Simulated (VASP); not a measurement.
Level of theory: revPBE GGA, VASP's PBE PAW potentials (set 64) (plane waves; VASP).

A VASP calculation is set up with these files.

**KPOINTS**
```
Automatic mesh
0
G
 6 6 6
0 0 0
```

**POSCAR**
```
TlCl
1
    3.9996311723     0.0000000000     0.0000000000
    0.0000000000     3.9996311723    -0.0000000000
    0.0000000000     0.0000000000     3.9996311723
Tl Cl
1 1
Direct
  0.0000000000   0.0000000000   0.0000000000
  0.5000000000   0.5000000000   0.5000000000
```

**INCAR**
```
SYSTEM = TlCl
PREC = Accurate; ENCUT = 520; LREAL = .False.
LASPH = .True.
EDIFF = 1E-6; NELM = 100; ALGO = Normal
LMAXMIX = 4
ISMEAR = 0; SIGMA = 0.05
GGA = RE
IBRION = 2; NSW = 60; ISIF = 3
EDIFFG = -0.01
LWAVE = .False.; LCHARG = .False.
```

POTCAR, in this order: Tl_d Cl (PBE.64 set). Program: vasp_std.

What VASP printed:

File OSZICAR:
```
       N       E                     dE             d eps       ncg     rms          rms(c)
DAV:   1     0.991934264429E+02    0.99193E+02   -0.99219E+03   568   0.124E+03
DAV:   2    -0.144418026330E+01   -0.10064E+03   -0.96760E+02   674   0.251E+02
DAV:   3    -0.604227405672E+01   -0.45981E+01   -0.45900E+01   608   0.476E+01
DAV:   4    -0.607475165326E+01   -0.32478E-01   -0.32476E-01   710   0.493E+00
DAV:   5    -0.607523367984E+01   -0.48203E-03   -0.48203E-03   650   0.568E-01    0.294E+00
DAV:   6    -0.557171675588E+01    0.50352E+00   -0.95205E-01   652   0.536E+00    0.207E+00
DAV:   7    -0.553141185595E+01    0.40305E-01   -0.23521E-01   578   0.234E+00    0.131E+00
DAV:   8    -0.553422633330E+01   -0.28145E-02   -0.38637E-02   590   0.144E+00    0.246E-01
DAV:   9    -0.553363574140E+01    0.59059E-03   -0.45149E-03   688   0.347E-01    0.151E-01
DAV:  10    -0.553428126807E+01   -0.64553E-03   -0.14511E-03   560   0.231E-01    0.536E-02
DAV:  11    -0.553428044802E+01    0.82005E-06   -0.40932E-05   698   0.479E-02    0.166E-02
DAV:  12    -0.553428356350E+01   -0.31155E-05   -0.11657E-05   620   0.249E-02    0.404E-03
DAV:  13    -0.553428412922E+01   -0.56571E-06   -0.61460E-06   614   0.130E-02
   1 F= -.55342841E+01 E0= -.55342841E+01  d E =-.553428E+01
```

OUTCAR:
```
------------------------ aborting loop because EDIFF is reached ----------------------------------------
  FORCE on cell =-STRESS in cart. coord.  units (eV):
  Direction    XX          YY          ZZ          XY          YZ          ZX
  --------------------------------------------------------------------------------------
  Total       -0.0131482     -0.0131482     -0.0131482     -0.0000000      0.0000000      0.0000000
  in kB       -0.3292432     -0.3292432     -0.3292432     -0.0000000      0.0000000      0.0000000
  external PRESSURE =      -0.3292432 kB  Pullay stress =       0.0000000 kB
  volume of cell :       63.98
      direct lattice vectors                 reciprocal lattice vectors
     3.999631172  0.000000000  0.000000000     0.250023054  0.000000000  0.000000000
     0.000000000  3.999631172  0.000000000     0.000000000  0.250023054  0.000000000
     0.000000000  0.000000000  3.999631172     0.000000000  0.000000000  0.250023054
  FREE ENERGIE OF THE ION-ELECTRON SYSTEM (eV)
  ---------------------------------------------------
  free  energy   TOTEN  =        -5.5342841292 eV

  energy  without entropy=       -5.5342841292  energy(sigma->0) =       -5.53428413

 reached required accuracy - stopping structural energy minimisation
```
(Selected blocks of OUTCAR.)

The compound is TlCl in the CsCl type structure. It was relaxed first, which changed the volume by +13 %. The start is the result of an earlier pass.
